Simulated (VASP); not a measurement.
Calculation: r2SCAN meta-GGA, VASP's PBE PAW potentials (set 64) (plane waves; VASP).

A VASP calculation is set up with these files.

**INCAR**
```
LMIXTAU=T
ISIF=2   # forces and stress, cell fixed
LMAXMIX=4   # l cut-off of mixed one-centre charges
LWAVE=F
ENCUT=400
METAGGA=R2SCAN
NELM=100   # most electronic steps
ISMEAR=0
SYSTEM=Ni
LASPH=T
ISPIN=2   # spin-polarised
LREAL=F   # projection in real space or not
LORBIT=11   # lm-projected
PREC=Accurate
EDIFF=1E-6   # SCF stop (eV)
SIGMA=0.05   # width (eV)
ALGO=Normal
LCHARG=F
```

File POSCAR:
```
Ni
1
   -2.7646566637     2.7646566637     2.7646566637
    1.3823283319    -1.3823283319     1.3823283319
    1.3823283319     1.3823283319    -1.3823283319
Ni
2
Direct
  0.0000000000   0.0000000000   0.0000000000
  0.5000000000   0.0000000000   0.0000000000
```

KPOINTS:
```
Automatic mesh
0
Gamma
9 18 18
0 0 0
```

POTCAR, in this order: Ni (PBE.64 set). Program: vasp_std. The INCAR's MAGMOM line is left out here; it starts the two atoms with antiparallel moments, 0.7 and -0.7 μB.

Output of the run:

OSZICAR:
```
       N       E                     dE             d eps       ncg     rms          rms(c)
DAV:   1     0.684015724139E+02    0.68402E+02   -0.83038E+03 26752   0.173E+03
DAV:   2    -0.258286997561E+02   -0.94230E+02   -0.90275E+02 25642   0.284E+02
DAV:   3    -0.281165827933E+02   -0.22879E+01   -0.22294E+01 28648   0.632E+01
DAV:   4    -0.281463247532E+02   -0.29742E-01   -0.29732E-01 36256   0.565E+00
DAV:   5    -0.281466526142E+02   -0.32786E-03   -0.32784E-03 29312   0.488E-01    0.147E+01
DAV:   6    -0.246646295420E+02    0.34820E+01   -0.22700E+01 27160   0.104E+02    0.103E+01
DAV:   7    -0.235671762031E+02    0.10975E+01   -0.43149E+00 26494   0.424E+01    0.277E+00
DAV:   8    -0.235642023288E+02    0.29739E-02   -0.66167E-02 34682   0.505E+00    0.147E+00
DAV:   9    -0.235608302488E+02    0.33721E-02   -0.11918E-02 31566   0.190E+00    0.664E-01
DAV:  10    -0.235585512120E+02    0.22790E-02   -0.16880E-02 31426   0.277E+00    0.178E-01
DAV:  11    -0.235585339590E+02    0.17253E-04   -0.85280E-04 28208   0.574E-01    0.971E-02
DAV:  12    -0.235584976805E+02    0.36278E-04   -0.19469E-04 28816   0.270E-01    0.387E-02
DAV:  13    -0.235585064072E+02   -0.87267E-05   -0.15806E-05 31486   0.830E-02    0.188E-02
DAV:  14    -0.235585052646E+02    0.11426E-05   -0.23245E-06 18526   0.327E-02    0.711E-03
DAV:  15    -0.235585045253E+02    0.73927E-06   -0.12858E-06 13718   0.212E-02
   1 F= -.23558505E+02 E0= -.23556608E+02  d E =-.379391E-02  mag=     0.0000
```

**OUTCAR**
```
------------------------ aborting loop because EDIFF is reached ----------------------------------------
  FORCE on cell =-STRESS in cart. coord.  units (eV):
  Direction    XX          YY          ZZ          XY          YZ          ZX
  --------------------------------------------------------------------------------------
  Total       -0.3128227     -0.3187945     -0.3187945     -0.0000000     -0.0854945     -0.0000000
  in kB      -23.7183888    -24.1711800    -24.1711800     -0.0000000     -6.4822406     -0.0000000
  external PRESSURE =     -24.0202496 kB  Pullay stress =       0.0000000 kB
  volume of cell :       21.13
      direct lattice vectors                 reciprocal lattice vectors
    -2.764656664  2.764656664  2.764656664     0.000000000  0.180854283  0.180854283
     1.382328332 -1.382328332  1.382328332     0.361708567  0.000000000  0.361708567
     1.382328332  1.382328332 -1.382328332     0.361708567  0.361708567  0.000000000
 POSITION                                       TOTAL-FORCE (eV/Angst)
 -----------------------------------------------------------------------------------
      0.00000      0.00000      0.00000         0.000000     -0.000000      0.000000
     -1.38233      1.38233      1.38233        -0.000000      0.000000     -0.000000
 -----------------------------------------------------------------------------------
    total drift:                               -0.000000     -0.000000      0.000000
  FREE ENERGIE OF THE ION-ELECTRON SYSTEM (eV)
  ---------------------------------------------------
  free  energy   TOTEN  =       -23.5585045253 eV

  energy  without entropy=      -23.5547106132  energy(sigma->0) =      -23.55660757

 total charge

# of ion       s       p       d       tot
------------------------------------------
    1        0.515   0.526   8.363   9.404
    2        0.515   0.526   8.363   9.404
--------------------------------------------------
tot          1.030   1.052  16.726  18.808

 magnetization (x)

# of ion       s       p       d       tot
------------------------------------------
    1       -0.001   0.002   0.208   0.208
    2        0.001  -0.002  -0.208  -0.208
--------------------------------------------------
tot          0.000   0.000   0.000   0.000
```
(Selected blocks of OUTCAR.)

The antiferromagnetic order was set at the start, and no ferromagnetic run is shown to compare it with. Nickel's stable form is a ferromagnetic fcc metal; this cell is bcc.

The structure comes from a computed database's Ni entry (Im-3m); how it stands against other phases isn't given here. It was relaxed in an earlier run, but the stress here shows that the cell isn't at equilibrium for this magnetic state.
